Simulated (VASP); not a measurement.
# CdS (I-4m2) in VASP: further runs

One crystal, CdS, is run at these levels: PBE; tasks: single point.

Program: VASP 6.6.1. These are calculated values, not measurements. Logs are shortened: lines on timing, memory, paths and dates and some standing lists are left out, and cuts for length are marked.

## 1. The crystal as given

The structure is tetragonal, space group I-4m2 (No. 119). Conventional cell: a = 4.384 Å, b = 4.384 Å, c = 5.519 Å, α = 90.00°, β = 90.00°, γ = 90.00°. Cd (site symmetry -4m2) has 4 S at 2.59 Å as nearest neighbours. Around S (site symmetry -4m2) lie 4 Cd at 2.59 Å.

The cell was built by a generator and needn't be a form met in nature.

## 2. Single point, PBE

Contents of INCAR:

```
SYSTEM = CdS
PREC = Accurate
ENCUT = 520
EDIFF = 1E-6
ISMEAR = 0
SIGMA = 0.01
LREAL = .False.
LASPH = .True.
NELM = 60
ALGO = Normal
ISIF = 2
LWAVE = .False.
LCHARG = .False.
GGA = PE
NBANDS = 26
```

Contents of KPOINTS:

```
regular mesh
0
Gamma
  6 6 4
  0 0 0
```

Contents of POSCAR:

```
CdS
1.0
    4.3840000000      0.0000000000      0.0000000000
    0.0000000000      4.3840000000      0.0000000000
    0.0000000000      0.0000000000      5.5194100344
Cd S
2 2
Direct
    0.0000000000      0.0000000000      0.0000000000
    0.5000000000      0.5000000000      0.5000000000
    0.5000000000      0.0000000000      0.2500000000
    0.0000000000      0.5000000000      0.7500000000
```

Potentials or basis: VASP PAW PBE potentials, release 64 (Cd, S).

On the command line:

```sh
$ cat potpaw_PBE.64/Cd/POTCAR potpaw_PBE.64/S/POTCAR > POTCAR
$ mpirun -np 1 vasp_std > vasp.out
```

OUTCAR:

```text
SYSTEM = CdS
   PREC = Accurate
   ENCUT = 520
   EDIFF = 1E-6
   ISMEAR = 0
   LREAL = .False.
   LASPH = .True.
   NELM = 60
   ISIF = 2
   GGA = PE

 ion  position               nearest neighbor table
   1  0.000  0.000  0.000-   3 2.59   4 2.59   4 2.59   3 2.59
   2  0.500  0.500  0.500-   3 2.59   4 2.59   3 2.59   4 2.59
   3  0.500  0.000  0.250-   1 2.59   2 2.59   2 2.59   1 2.59
   4  0.000  0.500  0.750-   1 2.59   2 2.59   1 2.59   2 2.59

  LATTYP: Found a simple tetragonal cell.
 ALAT       =     4.3840000000
 C/A-ratio  =     1.2589895151

  Lattice vectors:

 A1 = (   4.3840000000,   0.0000000000,   0.0000000000)
 A2 = (   0.0000000000,   4.3840000000,   0.0000000000)
 A3 = (   0.0000000000,   0.0000000000,   5.5194100344)

Analysis of symmetry for initial positions (statically):
=====================================================================
 Subroutine PRICEL returns following result:

  LATTYP: Found a body centered tetragonal cell.
 ALAT       =     4.3840000000
 C/A-ratio  =     1.2589895151

  Lattice vectors:

 A1 = (  -2.1920000000,  -2.1920000000,  -2.7597050172)
 A2 = (   2.1920000000,   2.1920000000,  -2.7597050172)
 A3 = (   2.1920000000,  -2.1920000000,   2.7597050172)

   2 primitive cells build up your supercell.

 Routine SETGRP: Setting up the symmetry group for a
 simple tetragonal supercell.

 Subroutine GETGRP returns: Found  8 space group operations
 (whereof  8 operations were pure point group operations)
 out of a pool of 16 trial point group operations.

The static configuration has the point symmetry D_2d.

Analysis of symmetry for dynamics (positions and initial velocities):
=====================================================================
 Subroutine PRICEL returns following result:

  LATTYP: Found a body centered tetragonal cell.
 ALAT       =     4.3840000000
 C/A-ratio  =     1.2589895151

  Lattice vectors:

 A1 = (  -2.1920000000,  -2.1920000000,  -2.7597050172)
 A2 = (   2.1920000000,   2.1920000000,  -2.7597050172)
 A3 = (   2.1920000000,  -2.1920000000,   2.7597050172)

   2 primitive cells build up your supercell.

 Routine SETGRP: Setting up the symmetry group for a
 simple tetragonal supercell.

 Subroutine GETGRP returns: Found  8 space group operations
 (whereof  8 operations were pure point group operations)
 out of a pool of 16 trial point group operations.

The dynamic configuration has the point symmetry D_2d.

 Subroutine INISYM returns: Found  8 space group operations
 (whereof  8 operations are pure point group operations),
 and found     2 'primitive' translations

----------------------------------------------------------------------------------------

                                     Primitive cell

  volume of cell :      53.0400

  direct lattice vectors                    reciprocal lattice vectors
    -2.192000000 -2.192000000 -2.759705017     0.000000000 -0.228102190 -0.181178784
     2.192000000  2.192000000 -2.759705017     0.228102190 -0.000000000 -0.181178784
     2.192000000 -2.192000000  2.759705017     0.228102190 -0.228102190  0.000000000

  length of vectors
     4.150385498  4.150385498  4.150385498     0.291301151  0.291301151  0.322585210

  position of ions in fractional coordinates (direct lattice)
     0.000000000  0.000000000  0.000000000
     0.750000000  0.250000000  0.500000000

  ion indices of the primitive-cell ions
   primitive index   ion index
                 1           1
                 2           3

----------------------------------------------------------------------------------------

 KPOINTS: regular mesh

Automatic generation of k-mesh.
 Grid dimensions read from file:
 generate k-points for:    6    6    4

 Generating k-lattice:

  Cartesian coordinates                     Fractional coordinates (reciprocal lattice)
     0.038017032  0.000000000  0.000000000     0.166666667  0.000000000  0.000000000
     0.000000000  0.038017032  0.000000000     0.000000000  0.166666667  0.000000000
     0.000000000  0.000000000  0.045294696     0.000000000  0.000000000  0.250000000

  Length of vectors
     0.038017032  0.038017032  0.045294696

  Shift w.r.t. Gamma in fractional coordinates (k-lattice)
     0.000000000  0.000000000  0.000000000

 Subroutine IBZKPT returns following result:
 ===========================================

 Found     30 irreducible k-points:

 Following reciprocal coordinates:
            Coordinates               Weight
  0.000000  0.000000  0.000000      1.000000
  0.166667  0.000000  0.000000      4.000000
  0.333333  0.000000  0.000000      4.000000
  0.500000  0.000000  0.000000      2.000000
  0.166667  0.166667  0.000000      4.000000
  0.333333  0.166667  0.000000      8.000000
[... 16 lines left out ...]
  0.333333  0.000000  0.500000      4.000000
  0.500000  0.000000  0.500000      2.000000
 [... further k-points ...]
   k-points           NKPTS =     30   k-points in BZ     NKDIM =     30   number of bands    NBANDS=     26
   number of dos      NEDOS =    301   number of ions     NIONS =      4
   total plane-waves  NPLWV =  54432
   dimension x,y,z NGX =    36 NGY =   36 NGZ =   42
   dimension x,y,z NGXF=    72 NGYF=   72 NGZF=   84
   ions per type =               2   2
   NGX,Y,Z   is equivalent  to a cutoff of  13.65, 13.65, 12.65 a.u.
   NGXF,Y,Z  is equivalent  to a cutoff of  27.30, 27.30, 25.30 a.u.
 SYSTEM =  CdS
   PREC   = accura    normal or accurate (medium, high low for compatibility)
   ISTART =      0    job   : 0-new  1-cont  2-samecut
   ICHARG =      2    charge: 1-file 2-atom 10-const
   ISPIN  =      1    spin polarized calculation?
   LNONCOLLINEAR =      F non collinear calculations
   LSORBIT =      F    spin-orbit coupling
   LASPH  =      T    aspherical Exc in radial PAW
   ENCUT  =  520.0 eV  38.22 Ry    6.18 a.u.   8.15  8.15 10.26*2*pi/ulx,y,z
   NELM   =     60;   NELMIN=  2; NELMDL= -5     # of ELM steps
   EDIFF  = 0.1E-05   stopping-criterion for ELM
   LREAL  =      F    real-space projection
   EDIFFG = 0.1E-04   stopping-criterion for IOM
   NSW    =      0    number of steps for IOM
   IBRION =     -1    ionic relax: 0-MD 1-quasi-New 2-CG
   NFREE  =      0    steps in history (QN), initial steepest desc. (CG)
   ISIF   =      2    stress and relaxation
   ISYM   =      2    0-nonsym 1-usesym 2-fastsym
   POTIM  = 0.5000    time-step for ionic-motion
   TEBEG  =    0.0;   TEEND  =   0.0 temperature during run
   PSTRESS=    0.0 pullay stress
   NELECT =      36.0000    total number of electrons
   NUPDOWN=      -1.0000    fix difference up-down
   EMIN   =  10.00;   EMAX   =-10.00  energy-range for DOS
   EFERMI =   0.00;   METHOD = LEGACY
   ISMEAR =     0;   SIGMA  =   0.01  broadening in eV -4-tet -1-fermi 0-gaus
   EFERMI_NEDOS =   21; number of points for ismear=-14 and -15
   IALGO  =     38    algorithm
   IMIX   =      4    mixing-type and parameters
     AMIX     =   0.40;   BMIX     =  1.00
     AMIX_MAG =   1.60;   BMIX_MAG =  1.00
  volume/ion in A,a.u.               =      26.52       178.97
  Fermi-wavevector in a.u.,A,eV,Ry     =   1.141908  2.157893 17.741367  1.303954
  Thomas-Fermi vector in A             =   2.278607
   LORBIT       =      0    0 simple, 1 ext, 2 COOP (PROOUT), +10 PAW based schemes
   GGA     = PE    functional components
   LHFCALC =     F    Hartree Fock is set to
   AEXX    =    0.0000 exact exchange contribution
   IVDW    =     0    specifies the selected vdW correction
   LEPSILON=     F    determine dielectric tensor
   LRPA    =     F    only Hartree local field effects (RPA)
 non-spin polarized calculation
 Gauss-broadening in eV      SIGMA  =   0.01
  energy-cutoff  :      520.00
  volume of cell :      106.08
 maximum number of plane-waves:      2888
 NGX is ok and might be reduce to    36
   NGX = 17   NGY = 17   NGZ = 21

 number of electron      36.0000003 magnetization

 Free energy of the ion-electron system (eV)
  ---------------------------------------------------
  ext. energy  EPLUGINS =         0.00000000
  ---------------------------------------------------
  free energy    TOTEN  =       -12.23856404 eV

  energy without entropy =      -12.23856404  energy(sigma->0) =      -12.23856404

 E-fermi :   1.0253     XC(G=0):  -8.8546

 val. band max:        0.9231399659   @ k =   0.0000   0.0000   0.0000
 cond. band min:       1.7253706405   @ k =   0.0000   0.0000   0.0000
 fundamental gap:      0.8022306746
 Fermi energy:         1.0252778218

 k-point     1 :       0.0000    0.0000    0.0000
  band No.  band energies     occupation
      1     -11.1948      2.00000
      2     -10.6836      2.00000
      3      -6.7557      2.00000
      4      -6.7557      2.00000
      5      -6.7025      2.00000
      6      -6.5939      2.00000
[... 18 lines left out ...]
     25      10.4277      0.00000
     26      10.9514      0.00000

 k-point     2 :       0.1667    0.0000    0.0000
  band No.  band energies     occupation
      1     -11.1337      2.00000
      2     -10.6907      2.00000
      3      -6.7384      2.00000
      4      -6.7024      2.00000
      5      -6.6738      2.00000
      6      -6.5774      2.00000
[... 18 lines left out ...]
     25       9.8620      0.00000
     26      10.1017      0.00000

 k-point     3 :       0.3333    0.0000    0.0000
  band No.  band energies     occupation
      1     -10.9853      2.00000
      2     -10.7295      2.00000
      3      -6.6908      2.00000
      4      -6.6260      2.00000
      5      -6.5785      2.00000
      6      -6.5484      2.00000
[... 18 lines left out ...]
     25       8.9283      0.00000
     26       9.0202      0.00000

 k-point     4 :       0.5000    0.0000    0.0000
  band No.  band energies     occupation
      1     -10.8295      2.00000
      2     -10.8295      2.00000
      3      -6.6229      2.00000
      4      -6.6229      2.00000
      5      -6.5943      2.00000
      6      -6.5943      2.00000
[... 18 lines left out ...]
     25       8.2817      0.00000
     26       8.2817      0.00000
[... 496 lines left out ...]
      1     -10.9002      2.00000
      2     -10.9002      2.00000
      3      -6.6397      2.00000
      4      -6.6397      2.00000
      5      -6.6387      2.00000
      6      -6.6387      2.00000
[... 18 lines left out ...]
     25       8.2348      0.00000
     26       8.2348      0.00000

 k-point    23 :       0.3333    0.0000    0.5000
  band No.  band energies     occupation
      1     -10.8473      2.00000
      2     -10.8473      2.00000
      3      -6.6626      2.00000
      4      -6.6626      2.00000
      5      -6.6246      2.00000
      6      -6.6246      2.00000
[... 18 lines left out ...]
     25       8.2101      0.00000
     26       8.2101      0.00000

 k-point    24 :       0.5000    0.0000    0.5000
  band No.  band energies     occupation
      1     -10.8208      2.00000
      2     -10.8208      2.00000
      3      -6.6742      2.00000
      4      -6.6742      2.00000
      5      -6.6132      2.00000
      6      -6.6132      2.00000
[... 18 lines left out ...]
     25       8.4125      0.00000
     26       8.4125      0.00000

 [... further k-points ...]
[... 5 lines left out ...]
  --------------------------------------------------------------------------------------
  -------------------------------------------------------------------------------------
  Total       -1.0972188     -1.0972188      0.1648415      0.0000000      0.0000000      0.0000000
  in kB      -16.5718141    -16.5718141      2.4896787      0.0000000      0.0000000      0.0000000
  external PRESSURE =     -10.2179832 kB  Pullay stress =       0.0000000 kB

 VOLUME and BASIS-vectors are now :
 -----------------------------------------------------------------------------
  energy-cutoff  :      520.00
  volume of cell :      106.08
      direct lattice vectors                 reciprocal lattice vectors
     4.384000000  0.000000000  0.000000000     0.228102190  0.000000000  0.000000000
     0.000000000  4.384000000  0.000000000     0.000000000  0.228102190  0.000000000
     0.000000000  0.000000000  5.519410034     0.000000000  0.000000000  0.181178784

 POSITION                                       TOTAL-FORCE (eV/Angst)
 -----------------------------------------------------------------------------------
      0.00000      0.00000      0.00000         0.000000     -0.000000     -0.000000
      2.19200      2.19200      2.75971        -0.000000      0.000000      0.000000
      2.19200      0.00000      1.37985        -0.000000      0.000000     -0.000000
      0.00000      2.19200      4.13956        -0.000000      0.000000     -0.000000
 -----------------------------------------------------------------------------------
    total drift:                                0.000000      0.000000      0.000000

  FREE ENERGIE OF THE ION-ELECTRON SYSTEM (eV)
  ---------------------------------------------------
  free  energy   TOTEN  =       -12.2385640436 eV

  energy  without entropy=      -12.2385640436  energy(sigma->0) =      -12.23856404
```

It took 66 s on 1 thread of Intel Xeon Platinum 8259CL at 2.50GHz (Skylake/Cascade Lake), shared host; peak memory 0.25 GiB.

Results:

```yaml
Free_energy: -12.2386 eV
Pressure: -1.0 GPa
Band_gap_on_the_k_mesh: 0.80 eV
```

## 3. Single point, PBE

This run uses another cell than the first one, of 27.67 Å³/atom, 1.043 times its volume.

Contents of INCAR:

```
  PREC = Accurate
  ENCUT = 520
  EDIFF = 1E-7
  ISMEAR = 0
  SIGMA = 0.01
  LREAL = False
  LASPH = True
  NELM = 100
  ALGO = Normal
  ISIF = 2
  LWAVE = False
  LCHARG = False
  GGA = PE
  NBANDS = 26
```

Contents of KPOINTS:

```
regular mesh
0
Gamma
  6 6 4
```

Changes to POSCAR since step 2:

```diff
@@ -4,3 +4,3 @@
     0.0000000000      4.3840000000      0.0000000000
-    0.0000000000      0.0000000000      5.5194100344
+    0.0000000000      0.0000000000      5.7580614198
 Cd S
```

Potentials or basis: VASP PAW PBE potentials, release 64 (Cd, S).

On the command line:

```sh
$ cat potpaw_PBE.64/Cd/POTCAR potpaw_PBE.64/S/POTCAR > POTCAR
$ mpirun -np 1 vasp_std > vasp.out
```

OUTCAR:

```text
PREC = Accurate
   ENCUT = 520
   EDIFF = 1E-7
   ISMEAR = 0
   LREAL = False
   LASPH = True
   NELM = 100
   ISIF = 2
   GGA = PE

 ion  position               nearest neighbor table
   1  0.000  0.000  0.000-   3 2.62   4 2.62   4 2.62   3 2.62
   2  0.500  0.500  0.500-   3 2.62   4 2.62   3 2.62   4 2.62
   3  0.500  0.000  0.250-   1 2.62   2 2.62   2 2.62   1 2.62
   4  0.000  0.500  0.750-   1 2.62   2 2.62   1 2.62   2 2.62

  LATTYP: Found a simple tetragonal cell.
 ALAT       =     4.3840000000
 C/A-ratio  =     1.3134264187

  Lattice vectors:

 A1 = (   4.3840000000,   0.0000000000,   0.0000000000)
 A2 = (   0.0000000000,   4.3840000000,   0.0000000000)
 A3 = (   0.0000000000,   0.0000000000,   5.7580614198)

Analysis of symmetry for initial positions (statically):
=====================================================================
 Subroutine PRICEL returns following result:

  LATTYP: Found a body centered tetragonal cell.
[... 189 lines left out ...]
  free energy    TOTEN  =       -12.21711231 eV

  energy without entropy =      -12.21711231  energy(sigma->0) =      -12.21711231

 E-fermi :   0.6307     XC(G=0):  -8.6546

 val. band max:        0.5572331147   @ k =   0.0000   0.0000   0.0000
 cond. band min:       1.3322256999   @ k =   0.0000   0.0000   0.0000
 fundamental gap:      0.7749925852
 Fermi energy:         0.6307363210

 k-point     1 :       0.0000    0.0000    0.0000
  band No.  band energies     occupation
      1     -11.3079      2.00000
      2     -10.8554      2.00000
      3      -6.9675      2.00000
      4      -6.9675      2.00000
      5      -6.9330      2.00000
      6      -6.8061      2.00000
[... 685 lines left out ...]
     25       7.7950      0.00000
     26       7.7950      0.00000

 [... further k-points ...]

------------------------ aborting loop because EDIFF is reached ----------------------------------------

  FORCE on cell =-STRESS in cart. coord.  units (eV):
  Direction    XX          YY          ZZ          XY          YZ          ZX
  --------------------------------------------------------------------------------------
  -------------------------------------------------------------------------------------
  Total       -2.2196295     -2.2196295     -1.2207311      0.0000000      0.0000000      0.0000000
  in kB      -32.1346583    -32.1346583    -17.6731194      0.0000000      0.0000000      0.0000000
  external PRESSURE =     -27.3141453 kB  Pullay stress =       0.0000000 kB

 VOLUME and BASIS-vectors are now :
 -----------------------------------------------------------------------------
  energy-cutoff  :      520.00
  volume of cell :      110.67
      direct lattice vectors                 reciprocal lattice vectors
     4.384000000  0.000000000  0.000000000     0.228102190  0.000000000  0.000000000
     0.000000000  4.384000000  0.000000000     0.000000000  0.228102190  0.000000000
     0.000000000  0.000000000  5.758061420     0.000000000  0.000000000  0.173669561

 POSITION                                       TOTAL-FORCE (eV/Angst)
 -----------------------------------------------------------------------------------
      0.00000      0.00000      0.00000         0.000000      0.000000     -0.000000
      2.19200      2.19200      2.87903        -0.000000     -0.000000      0.000000
      2.19200      0.00000      1.43952         0.000000      0.000000     -0.000000
      0.00000      2.19200      4.31855         0.000000     -0.000000     -0.000000
 -----------------------------------------------------------------------------------
    total drift:                                0.000000      0.000000      0.000000

  FREE ENERGIE OF THE ION-ELECTRON SYSTEM (eV)
  ---------------------------------------------------
  free  energy   TOTEN  =       -12.2171123108 eV

  energy  without entropy=      -12.2171123108  energy(sigma->0) =      -12.21711231
```

stdout:

```text
POSCAR found type information on POSCAR CdS
 POSCAR found :  2 types and       4 ions
 scaLAPACK will be used
 LDA part: xc-table for (Slater+PW92), standard interpolation
 POSCAR, INCAR and KPOINTS ok, starting setup
 FFT: planning ... GRIDC
 FFT: planning ... GRID_SOFT
 FFT: planning ... GRID
 WAVECAR not read
 entering main loop
```

Run time: 76 s. Hardware: 1 thread of Intel Xeon Platinum 8259CL at 2.50GHz (Skylake/Cascade Lake), shared host; peak memory 0.27 GiB.

Results:

```
Free energy            : -12.2171 eV
Pressure               : -2.7 GPa
Band gap on the k mesh : 0.78 eV
```
